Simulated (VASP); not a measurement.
Runs of VASP 6.6.1 on CmAs. It takes space group Fm-3m (No. 225, cubic). The conventional cell has a = 6.037 Å, b = 6.037 Å, c = 6.037 Å, α = 90.00°, β = 90.00°, γ = 90.00°. Cm (site symmetry m-3m) is surrounded by 6 As at 3.02 Å. As (site symmetry m-3m) has 6 Cm at 3.02 Å as nearest neighbours. The cell comes from a database or a generator and needn't be the stable form of this composition.

| spin | cell | k mesh | mesh quality | gap on the mesh (eV) | pressure (GPa) | moment (μB) |
| --- | --- | --- | --- | --- | --- | --- |
| collinear, twin_end start | Fm-3m, 27.51 Å³/atom | 8 × 8 × 8 | not flagged | none | -2.1 | 6.99 |
| collinear, typed start | Fm-3m, 28.2 Å³/atom | 4 × 4 × 4 | coarse | none | -3.1 | 7.00 |
| collinear, typed start | Fm-3m, 28.2 Å³/atom | 8 × 8 × 8 | not flagged | none | -3.5 | 7.00 |
| collinear, twin_end start | Fm-3m, 26.57 Å³/atom | 8 × 8 × 8 | not flagged | none | (a) | 6.99 |

Alike in all rows: task single point; level PBE+U; potentials or basis VASP PAW PBE potentials, release 64 (Cm, As); Cm f U = 4.0 eV; cutoff (eV) 520; smearing gaussian 0.05 eV.

Problem. Estimate the missing entries.

Solution. (a) 0.1.

Caveats: some runs use coarse meshes; the magnetic or orbital state may not be the lowest; spin-orbit coupling is left out, which moves the levels of the heavy elements; the U is typed as a test and isn't derived for this compound.

A k mesh can miss the band edges, and the runs leave out spin-orbit coupling on As, Cm.

A gap of «none» marks a metal or a gap under the smearing width.

Cost: 4 timed runs behind this (PBE+U single point; inputs of 2 atoms) took 30 to 70 s of wall time each, on one MPI rank of Intel Xeon Platinum 8488C (Sapphire Rapids). Launch command: `mpirun -np 1 vasp_std > vasp.out`. The hosts were shared, so the times are rough.
